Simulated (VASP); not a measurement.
All values below come from PW91 GGA, VASP's PBE PAW potentials (set 64) (plane waves; VASP 6.6.1).

VASP input:

### KPOINTS
```
Automatic mesh
0
Gamma
9 9 9
0 0 0
```

### INCAR
```
# general
SYSTEM   =  Sn
PREC     =  Accurate
ENCUT    =  520   # plane-wave cut-off (eV)
LREAL    =  .FALSE.   # projection in real space or not
LASPH    =  .TRUE.

# electronic loop
EDIFF    =  1E-6
NELM     =  100
ALGO     =  Normal   # blocked Davidson
LMAXMIX  =  4   # l cut-off of mixed one-centre charges

# smearing
ISMEAR   =  1   # Methfessel-Paxton
SIGMA    =  0.1

# functional
GGA      =  91   # PW91

# ions
IBRION   =  2   # conjugate gradients
NSW      =  60   # most ionic steps
ISIF     =  3
EDIFFG   =  -0.01

# output
LWAVE    =  .FALSE.
LCHARG   =  .FALSE.
```

### POSCAR
```
Sn
1.0
  0.0000000000   3.3243260252   3.3243260252
  3.3243260252   0.0000000000   3.3243260252
  3.3243260252   3.3243260252   0.0000000000
Sn
2
direct
  0.0000000000   0.0000000000   0.0000000000
  0.2500000000   0.2500000000   0.2500000000
```

POTCAR, in this order: Sn_d (PBE.64 set). Program: vasp_std.

Unless said otherwise, spin-orbit coupling is left out, though it shifts the bands of the heavy elements here.

Estimate the energy per atom (σ→0), band gap (on the k-mesh).

```
Item                                                         Value
------------------------  ----------------------------------------
energy per atom (σ→0)                               -3.877 eV/atom
band gap (on the k-mesh)  none (metal, semimetal or under 0.01 eV)
```

File OSZICAR:
```
...
DAV:   6    -0.777324506019E+01    0.43553E-01   -0.39526E-02  1598   0.306E+00    0.171E+00
DAV:   7    -0.775306971677E+01    0.20175E-01   -0.48854E-02  1492   0.285E+00    0.181E-01
DAV:   8    -0.775436221817E+01   -0.12925E-02   -0.65623E-03  1334   0.109E+00    0.617E-02
DAV:   9    -0.775477592588E+01   -0.41371E-03   -0.55242E-04  1576   0.159E-01    0.157E-02
DAV:  10    -0.775480288301E+01   -0.26957E-04   -0.48791E-05  1466   0.663E-02    0.601E-03
DAV:  11    -0.775480703015E+01   -0.41471E-05   -0.46184E-06  1022   0.161E-02    0.900E-04
DAV:  12    -0.775480723089E+01   -0.20074E-06   -0.50199E-07  1042   0.769E-03
   1 F= -.77548072E+01 E0= -.77546573E+01  d E =-.775481E+01
```

The compound is Sn in the diamond structure, grey tin, stable below 13 °C. It was relaxed first, which changed the volume by +8 %. The start is the result of an earlier pass.
